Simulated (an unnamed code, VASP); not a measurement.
# Cross-check of Zr9Ti26O70 (glassy 74TiO2-26ZrO2 (mol %)) between VASP and the unnamed code, part 2 of 2

One calculation is typed for both programs; each brings its own data sets. How far apart do they land? The cell is taken from a series of runs on this material, whose earlier steps may have relaxed, scaled, displaced or heated it; both programs get it as it stands.

VASP 6.6.1 and the unnamed code.

So far. Step 4 (Differences): The forces differ by 29 meV/Å r.m.s., which is 5.2 % of the r.m.s. force of 0.556 eV/Å (both taken over all components). A gap on the mesh is an upper bound, since the band edges may lie between its points.

## Step 5: VASP: single point, PBE, pair 2

Level of this step: PBE, no spin polarisation; plane waves and PAW (Ti_sv, Zr_sv, O) (VASP).

With cell and atoms fixed, the geometry can't cause a difference; cores, projectors, grids and the points listed under the comparison can.

Contents of INCAR:

```
SYSTEM = Zr9Ti26O70
PREC = Accurate
ENCUT = 600
EDIFF = 1E-06
NELM = 120
ISMEAR = 0
SIGMA = 0.05
LREAL = Auto
ALGO = Normal
GGA = PE
NBANDS = 496
LASPH = .TRUE.
LORBIT = 11
LWAVE = .FALSE.
LCHARG = .FALSE.
ISIF = 2
GGA_COMPAT = .FALSE.
EFERMI = MIDGAP
NCORE = 2
```

Contents of POSCAR:

```
Zr9Ti26O70
1.0
   11.1141000000      0.0000000000      0.0000000000
    0.0000000000     11.1141000000      0.0000000000
    0.0000000000      0.0000000000     11.1141000000
Ti Zr O
26 9 70
Direct
    0.8718000000      0.8781500000      0.8053600000
    0.8744100000      0.5711900000      0.6907400000
    0.2971300000      0.3193400000      0.0002000000
    0.8759800000      0.6913300000      0.4010400000
    0.5664000000      0.6280600000      0.3685000000
    0.2851300000      0.2045600000      0.3070300000
    0.6297600000      0.7043200000      0.8718600000
    0.4141000000      0.4895200000      0.8064800000
    0.7423700000      0.7520100000      0.1225500000
    0.2297900000      0.9057800000      0.6016800000
    0.4761400000      0.3439000000      0.5298200000
    0.1792300000      0.4617100000      0.6339300000
    0.5579800000      0.3185400000      0.1704700000
    0.0275300000      0.4654700000      0.0229300000
    0.6406600000      0.0336300000      0.2766400000
    0.4738100000      0.8398500000      0.1185100000
    0.5897600000      0.1933400000      0.9004600000
    0.8639700000      0.9977300000      0.4974100000
    0.2605900000      0.9649500000      0.9214600000
    0.6016900000      0.1007400000      0.5882900000
    0.3528500000      0.5582500000      0.1788400000
    0.1049900000      0.9542300000      0.3131300000
    0.7310300000      0.4109100000      0.4369500000
    0.7094300000      0.4642600000      0.9316400000
    0.5008600000      0.7950000000      0.6156300000
    0.7952000000      0.2725300000      0.6828700000
    0.1209100000      0.6839500000      0.8212000000
    0.0261900000      0.7892700000      0.1000700000
    0.0268200000      0.1855700000      0.8912600000
    0.0655400000      0.4421900000      0.3597400000
[... 69 atom lines left out ...]
    0.2231600000      0.0750200000      0.5638200000
    0.6909800000      0.0940200000      0.9803200000
    0.0257100000      0.6219800000      0.3910500000
    0.3762800000      0.7058300000      0.1143100000
    0.4548800000      0.1818200000      0.6009800000
    0.6724200000      0.3344400000      0.8298800000
```

Contents of KPOINTS:

```
Automatic mesh
0
Gamma
1 1 1
0 0 0
```

PAW data sets: Ti_sv, Zr_sv and O (PBE family, release 64).

Launch:

```sh
> mpirun -np 8 vasp_gam
```

Numbers of over 12 decimals in the logs are rounded to 6 here.

Log:

```text
[... set-up lines as in an earlier step ...]
 entering main loop
       N       E                     dE             d eps       ncg     rms          rms(c)
DAV:   1     0.171658931704E+05    0.17166E+05   -0.50685E+05   992   0.226E+03
DAV:   2     0.299004479496E+04   -0.14176E+05   -0.13630E+05   992   0.682E+02
DAV:   3    -0.734069420028E+03   -0.37241E+04   -0.35118E+04  1216   0.297E+02
DAV:   4    -0.118705378704E+04   -0.45298E+03   -0.45139E+03  1376   0.110E+02
[...]
DAV:  19    -0.947629326784E+03   -0.88953E-05   -0.52321E-05  1392   0.165E-02    0.120E-02
DAV:  20    -0.947629328494E+03   -0.17097E-05   -0.21322E-05  1328   0.848E-03    0.507E-03
DAV:  21    -0.947629329370E+03   -0.87607E-06   -0.26859E-06   728   0.405E-03
   1 F= -.94762933E+03 E0= -.94762933E+03  d E =0.000000E+00
```

From OUTCAR (step 5):

```text
  Total      -10.6392740    -12.4820203     -3.1852908     -5.7772234     -4.5710429     -7.7908195
  in kB      -12.4165138    -14.5670821     -3.7173784     -6.7422809     -5.3346138     -9.0922386
  external PRESSURE =     -10.2336581 kB  Pullay stress =       0.0000000 kB

 POSITION                                       TOTAL-FORCE (eV/Angst)
 -----------------------------------------------------------------------------------
      9.68927      9.75985      8.95085         0.056063      0.072265      0.030867
      9.71828      6.34826      7.67695         0.041295     -0.056315      0.056967
      3.30233      3.54918      0.00222         0.008078     -0.144009     -0.019204
      9.73573      7.68351      4.45720        -0.016018      0.033165     -0.047110
[...]
5.68031     10.33522      2.82743        -0.041936     -0.016177      0.046729
      8.34969      6.41284      4.25614        -0.031515     -0.007615     -0.008344
      9.90666      1.97386      6.37138        -0.014277      0.003436     -0.001341
      7.69151      1.48262      7.96748         0.035633     -0.001359      0.112249
      1.61688      2.97691      4.10288        -0.047716      0.024466      0.018222
      9.61692      7.45934      6.32759        -0.009407      0.067878     -0.049754
      2.33952      5.97783      2.96146        -0.047199     -0.018569      0.022199
      6.24857      5.26364      4.97356        -0.014351     -0.001642      0.001736
      3.20986      2.87977      1.75047         0.004315      0.031260     -0.056621
[...]
-----------------------------------------------------------------------------------
    total drift:                                0.005877     -0.001415      0.018984

  FREE ENERGIE OF THE ION-ELECTRON SYSTEM (eV)
  ---------------------------------------------------
  free  energy   TOTEN  =      -947.6293293700 eV

  energy  without entropy=     -947.6293293700  energy(sigma->0) =     -947.62932937

[... 1 part as in an earlier step ...]

[... 2 further parts left out ...]
[key lines of the parts left out:]
E-fermi :   4.2387
```

The run ends at a pressure of -1.02 GPa, with forces up to 0.15 eV/Å.

## Step 6: unnamed code: single point, PBE, pair 2

The same cell, functional, mesh and smearing now go to the unnamed code, which takes its cutoff from its data sets.

The cell is taken from a series of runs on this material, whose earlier steps may have relaxed, scaled, displaced or heated it; both programs get it as it stands.

Contents of input.yaml:

```yaml
crystal:
  lattice:
    - [11.1141, 0.0, 0.0]
    - [0.0, 11.1141, 0.0]
    - [0.0, 0.0, 11.1141]
  atoms:
    - { symbol: Ti, position: [0.8718, 0.87815, 0.80536] }
    - { symbol: Ti, position: [0.87441, 0.57119, 0.69074] }
    - { symbol: Ti, position: [0.29713, 0.31934, 0.0002] }
    - { symbol: Ti, position: [0.87598, 0.69133, 0.40104] }
    - { symbol: Ti, position: [0.5664, 0.62806, 0.3685] }
    - { symbol: Ti, position: [0.28513, 0.20456, 0.30703] }
    - { symbol: Ti, position: [0.62976, 0.70432, 0.87186] }
    - { symbol: Ti, position: [0.4141, 0.48952, 0.80648] }
    - { symbol: Ti, position: [0.74237, 0.75201, 0.12255] }
    - { symbol: Ti, position: [0.22979, 0.90578, 0.60168] }
    - { symbol: Ti, position: [0.47614, 0.3439, 0.52982] }
    - { symbol: Ti, position: [0.17923, 0.46171, 0.63393] }
    - { symbol: Ti, position: [0.55798, 0.31854, 0.17047] }
    - { symbol: Ti, position: [0.02753, 0.46547, 0.02293] }
    - { symbol: Ti, position: [0.64066, 0.03363, 0.27664] }
    - { symbol: Ti, position: [0.47381, 0.83985, 0.11851] }
    - { symbol: Ti, position: [0.58976, 0.19334, 0.90046] }
    - { symbol: Ti, position: [0.86397, 0.99773, 0.49741] }
    - { symbol: Ti, position: [0.26059, 0.96495, 0.92146] }
    - { symbol: Ti, position: [0.60169, 0.10074, 0.58829] }
    - { symbol: Ti, position: [0.35285, 0.55825, 0.17884] }
    - { symbol: Ti, position: [0.10499, 0.95423, 0.31313] }
    - { symbol: Ti, position: [0.73103, 0.41091, 0.43695] }
    - { symbol: Ti, position: [0.70943, 0.46426, 0.93164] }
    - { symbol: Ti, position: [0.50086, 0.795, 0.61563] }
    - { symbol: Ti, position: [0.7952, 0.27253, 0.68287] }
    - { symbol: Zr, position: [0.12091, 0.68395, 0.8212] }
    - { symbol: Zr, position: [0.02619, 0.78927, 0.10007] }
    - { symbol: Zr, position: [0.02682, 0.18557, 0.89126] }
    - { symbol: Zr, position: [0.06554, 0.44219, 0.35974] }
[... 69 atom lines left out ...]
    - { symbol: O, position: [0.22316, 0.07502, 0.56382] }
    - { symbol: O, position: [0.69098, 0.09402, 0.98032] }
    - { symbol: O, position: [0.02571, 0.62198, 0.39105] }
    - { symbol: O, position: [0.37628, 0.70583, 0.11431] }
    - { symbol: O, position: [0.45488, 0.18182, 0.60098] }
    - { symbol: O, position: [0.67242, 0.33444, 0.82988] }
kpoints:
  mp_grid: { grid: [1, 1, 1] }
hamiltonian:
  xc: pbe
scf:
  occupations: { method: gaussian, width: 0.05 }
output:
  forces: true
  stress: true
  populations: true
  dos:
    method: { smearing: { sigma: 0.1 } }
    de: 0.1
    projected: { site_lists: { O: [O], Ti: [Ti], Zr: [Zr] } }
  eigenvalues: true
  write_density: true
  write_potential: true
  volumetric_format: npy
```

Launch:

```sh
> dft run input.yaml --threads 4 --pin off --max-ram 8192MiB --backend cpu --events-out ev --progress --plain --runs-dir out
```

Log:

```text
[...]
Crystal: 105 atoms, lattice volume = 1372.849 Å³
Basis set: ecut = 420 eV, 26865 PW (Γ), exchange–correlation on 150×150×150 points (8 copies of the dense FFT grid, shifted against one another)
Bands: 525, of which v1, the nominal top of the filled ones, is band 420 counted from 1 (419 counted from 0)
Symmetry: 1 space group operations
[...]
k-points: 1
[...]
--- Löwdin populations: 105 sites ---
  site symbol       q [e]
     0     Ti     10.6415
     1     Ti     10.6413
     2     Ti     10.6685
     3     Ti     10.6473
     4     Ti     10.6517
     5     Ti     10.6585
     6     Ti     10.6459
     7     Ti     10.6695
[...]
101      O      6.6363
   102      O      6.5972
   103      O      6.6215
   104      O      6.6901
  spilling = 0.003688 (of n_electrons = 840.000000)
[key lines of the parts left out:]
SCF converged after 12 iterations
Free energy (F): -142512.118226 eV
Fermi energy:    7.854496 eV
P = ⅓ Tr σ = -1.3216 GPa (-13.216 kbar)
```

Wall time 12 s (4 threads of AMD EPYC 9R45 (Zen 5), shared host); peak memory 2.3 GiB.

## Step 7: Differences

What differs besides the data sets and the points named for the pairs above, as far as they apply: the cutoff is 420 eV in the unnamed code and 600 eV in VASP (PREC = Accurate, projectors in real space). Total energies have different zeros and are not compared.

The two programs side by side:

```csv
quantity,unnamed code,VASP,difference
pressure (GPa),-1.32,-1.02,-0.30
gap on the k mesh (eV),2.674,2.650,+0.024
```

Forces on 7 of the 105 atoms, those with the largest forces and the largest differences (eV/Å; atoms numbered as in POSCAR):

```csv
atom,"unnamed code x, y, z","VASP x, y, z"
Ti3,"0.016, -0.037, 0.002","0.008, -0.144, -0.019"
Ti12,"0.000, -0.023, 0.002","-0.019, -0.016, 0.106"
Ti26,"0.006, -0.018, -0.012","-0.088, 0.000, -0.073"
O42,"0.001, 0.008, 0.002","0.007, 0.096, -0.003"
O43,"0.010, -0.005, -0.007","0.080, 0.013, 0.063"
O44,"0.004, 0.002, 0.005","-0.078, -0.048, -0.037"
O52,"0.004, 0.009, 0.010","0.036, -0.001, 0.112"
```

The forces differ by 32 meV/Å r.m.s., where the r.m.s. force is 0.009 eV/Å in the unnamed code and 0.033 eV/Å in VASP: the atoms lie near their places of rest in the unnamed code, so a percentage would say little (all taken over all components). A gap on the mesh is an upper bound, since the band edges may lie between its points.

## Step 8: What came out

| Item | Value |
| --- | --- |
| r.m.s. force difference (single point, PBE, pair 1) | 5.2 % of the r.m.s. force |
| r.m.s. force difference (single point, PBE, pair 2) | 32 meV/Å |

**Reading.** The r.m.s. force difference is 32 meV/Å (single point, PBE, pair 2), beyond the 12 meV/Å picked in this series as the mark of a large difference. What causes the difference of the single point, PBE, pair 1 pair stays open here. What causes the difference of the single point, PBE, pair 2 pair stays open here. How closely two codes agree says nothing of how well the functional describes the real material.

[Lines on the potential files, build, host, timing and source positions are cut from VASP's logs without a mark.]

[Logs are printed without paths, hosts, clocks, repeated set-up lines and the standing remarks that a program may print on its own settings, such as how far it seeks lower states.]

[Hosts, paths, dates, database ids (printed as entryN), source tags and the programs' standing remarks are cut or masked in the printed files.]

[VASP runs that did not converge can be left out without a line of their own.]
